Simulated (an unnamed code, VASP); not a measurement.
# AlP5O14 (glassy 83P2O5-17Al2O3 (mol %)): VASP beside the unnamed code, part 2 of 2

Aim: how closely do two programs agree when they are given the same cell, functional and k mesh? Of the first pair: The structure shown is the start of the unnamed-code relaxation below; VASP solves that cell, so the two are compared at the walk's first step.

VASP 6.6.1 and the unnamed code.

So far. Step 3 (VASP: single point, PBE, start cell, pair 1): The run ends at a pressure of -9.02 GPa, with forces up to 1.7 eV/Å.

### 6. VASP: single point, PBE, relaxed atoms in a fixed cell, pair 2

Level of this step: PBE; plane waves and PAW (P, Al, O) (VASP).

The same cell, functional and mesh now go to VASP, with its own data sets.

File INCAR:

```
SYSTEM = AlP5O14
PREC = Accurate
ENCUT = 600
EDIFF = 1E-06
NELM = 120
ISMEAR = 0
SIGMA = 0.01
LREAL = Auto
ALGO = Normal
GGA = PE
NBANDS = 280
LORBIT = 11
LWAVE = .FALSE.
LCHARG = .FALSE.
ISIF = 2
LASPH = .TRUE.
GGA_COMPAT = .FALSE.
EFERMI = MIDGAP
NCORE = 2
```

File POSCAR:

```
AlP5O14
1.0
   10.5977700000     -0.0625900000      0.3207200000
   -0.0625900000     10.1624800000      0.0506400000
    0.3207200000      0.0506400000     10.5383500000
P Al O
20 4 56
Direct
    0.4246200000      0.9372800000      0.8891700000
    0.1606900000      0.8804500000      0.0267100000
    0.0449000000      0.0054700000      0.6819300000
    0.7289000000      0.7017400000      0.2199600000
    0.2046900000      0.2160600000      0.5479700000
    0.6058600000      0.1848400000      0.2604500000
    0.3364300000      0.1196700000      0.2944500000
    0.6320400000      0.8050400000      0.4838100000
    0.4477800000      0.6962200000      0.7034900000
    0.9724800000      0.0714900000      0.1382200000
    0.9216100000      0.7720700000      0.5508400000
    0.2350300000      0.7014400000      0.2280400000
    0.3657400000      0.8600400000      0.4177800000
    0.9433000000      0.3697600000      0.0937700000
    0.9430300000      0.5607600000      0.7564200000
    0.1432700000      0.4223700000      0.8788800000
    0.8089500000      0.4130700000      0.5606600000
    0.4354700000      0.1890900000      0.7095800000
    0.7865400000      0.0278400000      0.8103400000
    0.6599100000      0.4369500000      0.0975000000
    0.4409200000      0.4586300000      0.8792800000
    0.7008200000      0.9710500000      0.0334300000
    0.6934700000      0.1248200000      0.5394400000
    0.9653000000      0.5750900000      0.3238000000
    0.2670200000      0.7570300000      0.3679200000
    0.9768500000      0.7289500000      0.4236500000
    0.9364900000      0.0635700000      0.7741200000
    0.1113100000      0.7733300000      0.9526000000
    0.1238700000      0.6071300000      0.2571000000
    0.3463200000      0.6556200000      0.1515100000
    0.2518700000      0.1414900000      0.4206600000
    0.3751900000      0.9686600000      0.3005700000
    0.8891100000      0.4771300000      0.4477900000
    0.9579600000      0.2211000000      0.0676400000
    0.0085700000      0.0849600000      0.2693900000
    0.5694700000      0.7502700000      0.6175300000
    0.3422400000      0.6484300000      0.6330700000
    0.9099900000      0.4370100000      0.6762900000
    0.0824200000      0.1306700000      0.5906700000
    0.0882800000      0.5330500000      0.7883000000
    0.8658500000      0.6614700000      0.2105400000
    0.7761900000      0.8944500000      0.8801900000
    0.5343700000      0.9286800000      0.9703600000
    0.4661700000      0.1952700000      0.3254300000
    0.8058600000      0.2603800000      0.5571600000
    0.7290700000      0.0342500000      0.6816700000
    0.6952500000      0.7082600000      0.3703400000
    0.4467200000      0.3147300000      0.7844500000
    0.2983600000      0.9420900000      0.9741100000
    0.9734800000      0.6842800000      0.6597900000
    0.0423700000      0.4460100000      0.0052000000
    0.8557900000      0.5932600000      0.8636800000
    0.6923600000      0.1761200000      0.3671400000
    0.7328600000      0.1224900000      0.9119400000
    0.7778300000      0.7776900000      0.5646500000
    0.4309600000      0.0738500000      0.8132900000
    0.6140500000      0.0895100000      0.1532500000
    0.6236400000      0.3354700000      0.2068100000
    0.9506500000      0.4144900000      0.2267200000
    0.0849300000      0.0147600000      0.0405100000
    0.5002200000      0.6044300000      0.8050300000
    0.3318700000      0.9205200000      0.5401400000
    0.2871500000      0.1621400000      0.1747800000
    0.1482900000      0.9446200000      0.7442700000
    0.8528400000      0.0007500000      0.1075700000
    0.6510700000      0.5711800000      0.1698100000
    0.9744600000      0.9165700000      0.5789500000
    0.4958700000      0.7879700000      0.4035700000
    0.5659100000      0.4324500000      0.9954800000
    0.5360300000      0.1720200000      0.6048800000
    0.6859300000      0.4761500000      0.5918400000
    0.1341400000      0.2862500000      0.8351800000
    0.1811000000      0.8413600000      0.1714200000
    0.1860000000      0.3565300000      0.5304900000
    0.2733900000      0.4744400000      0.9171700000
    0.7996200000      0.4036100000      0.0463500000
    0.6518200000      0.9526300000      0.4690700000
    0.4129100000      0.8301700000      0.7866700000
    0.6846000000      0.8158300000      0.1453800000
    0.3031800000      0.1752500000      0.6508500000
```

File KPOINTS:

```
Automatic mesh
0
Gamma
1 1 1
0 0 0
```

Potentials, in the order of the species: P, Al and O (PBE family, release 64).

Run with:

```console
$ mpirun -np 8 vasp_gam
```

The log of the run:

```text
[... set-up lines as in an earlier step ...]
 entering main loop
       N       E                     dE             d eps       ncg     rms          rms(c)
DAV:   1     0.466566007644E+04    0.46657E+04   -0.29005E+05   568   0.176E+03
DAV:   2    -0.243316000638E+03   -0.49090E+04   -0.47531E+04   696   0.402E+02
DAV:   3    -0.643043403044E+03   -0.39973E+03   -0.39676E+03   664   0.123E+02
DAV:   4    -0.652014704012E+03   -0.89713E+01   -0.89077E+01   672   0.195E+01
[...]
DAV:  17    -0.569896083026E+03    0.47806E-06   -0.11418E-04   696   0.300E-02    0.198E-02
DAV:  18    -0.569896083073E+03   -0.46675E-07   -0.20045E-05   656   0.110E-02    0.944E-03
DAV:  19    -0.569896082160E+03    0.91310E-06   -0.23788E-06   464   0.482E-03
   1 F= -.56989608E+03 E0= -.56989608E+03  d E =0.000000E+00
```

Parts of OUTCAR (step 6):

```text
  FREE ENERGIE OF THE ION-ELECTRON SYSTEM (eV)
  ---------------------------------------------------
  free  energy   TOTEN  =      -569.8960821599 eV

  energy  without entropy=     -569.8960821599  energy(sigma->0) =     -569.89608216

[... 1 part as in an earlier step ...]
```

The run ends at a pressure of -3.28 GPa, with forces up to 0.12 eV/Å.

### 7. Comparison

What differs besides the data sets and the points named for the pairs above, as far as they apply: the cutoff is 420 eV in the unnamed code and 600 eV in VASP (PREC = Accurate, projectors in real space). Total energies have different zeros and are not compared.

The two programs side by side:

```
              quantity  unnamed  VASP  difference
        pressure (GPa)   -2.34  -3.28       +0.94
gap on the k mesh (eV)   3.293  3.228      +0.065
```

Forces on 7 of the 80 atoms, those with the largest forces and the largest differences (eV/Å; atoms numbered as in POSCAR):

```
atom         unnamed x, y, z            VASP x, y, z
  P9    0.015, -0.001, 0.010     0.081, 0.054, 0.053
 O25    0.003, -0.001, 0.001    0.066, 0.053, -0.074
 O27  -0.002, -0.005, -0.005  -0.055, -0.084, -0.059
 O29     0.004, 0.002, 0.002    0.061, 0.088, -0.003
 O46  -0.006, -0.002, -0.003     0.053, 0.016, 0.097
 O48    0.003, 0.004, -0.001  -0.023, -0.090, -0.054
 O58   0.008, -0.013, -0.007   0.027, -0.077, -0.071
```

The forces differ by 46 meV/Å r.m.s., where the r.m.s. force is 0.006 eV/Å in the unnamed code and 0.046 eV/Å in VASP: the atoms lie near their places of rest in the unnamed code, so a percentage would say little (all taken over all components). A gap on the mesh is an upper bound, since the band edges may lie between its points.

### 8. Outcome

```
r.m.s. force difference (single point, PBE, start cell, pair 1)                            : 7.5 % of the r.m.s. force
r.m.s. force difference (single point, PBE, relaxed atoms in a fixed cell, pair 2)         : 46 meV/Å
difference in pressure (single point, PBE, relaxed atoms in a fixed cell, pair 2)          : 0.94 GPa
difference in gap on the k mesh (single point, PBE, relaxed atoms in a fixed cell, pair 2) : 0.065 eV
```

What this shows: The r.m.s. force difference is 46 meV/Å (single point, PBE, relaxed atoms in a fixed cell, pair 2), beyond the 12 meV/Å picked in this series as the mark of a large difference. What causes the difference of the single point, PBE, start cell, pair 1 pair stays open here. What causes the difference of the single point, PBE, relaxed atoms in a fixed cell, pair 2 pair stays open here. How closely two codes agree says nothing of how well the functional describes the real material.

[Lines on the potential files, build, host, timing and source positions are cut from VASP's logs without a mark.]

[Logs are printed without paths, hosts, clocks, repeated set-up lines and the standing remarks that a program may print on its own settings, such as how far it seeks lower states.]

[Hosts, paths, dates, database ids (printed as entryN), source tags and the programs' standing remarks are cut or masked in the printed files.]

[VASP runs that did not converge can be left out without a line of their own.]
